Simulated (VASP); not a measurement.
Calculation: PBEsol GGA, VASP's PBE PAW potentials (set 64) (plane waves; VASP).

Input for VASP

File POSCAR:
```
Sn
1
    0.0000000000     3.2689568387     3.2689568387
    3.2689568387     0.0000000000     3.2689568387
    3.2689568387     3.2689568387     0.0000000000
Sn
2
Direct
  0.0000000000   0.0000000000   0.0000000000
  0.2500000000   0.2500000000   0.2500000000
```

**INCAR**
```
SYSTEM = Sn
PREC = Accurate; ENCUT = 480; LREAL = .False.
LASPH = .True.
EDIFF = 1E-7; NELM = 100; ALGO = Normal
LMAXMIX = 4
ISMEAR = 1; SIGMA = 0.1
GGA = PS
ISIF = 2
LWAVE = .False.; LCHARG = .False.
```

KPOINTS:
```
Automatic mesh
0
G
  10 10 10
```

POTCAR, in this order: Sn_d (PBE.64 set). Program: vasp_std.

Q: What will the output report for the number of irreducible k-points (NKPTS), number of bands (NBANDS), largest plane-wave count, number of space-group operations, FFT grid (NGX, NGY, NGZ)?

A: 
| Quantity | Result |
|---|---|
| number of irreducible k-points (NKPTS) | 47 |
| number of bands (NBANDS) | 18 |
| largest plane-wave count | 1695 |
| number of space-group operations | 48 |
| FFT grid (NGX, NGY, NGZ) | 36 × 36 × 36 |

The compound is Sn in the diamond structure, grey tin, stable below 13 °C. It was relaxed first.
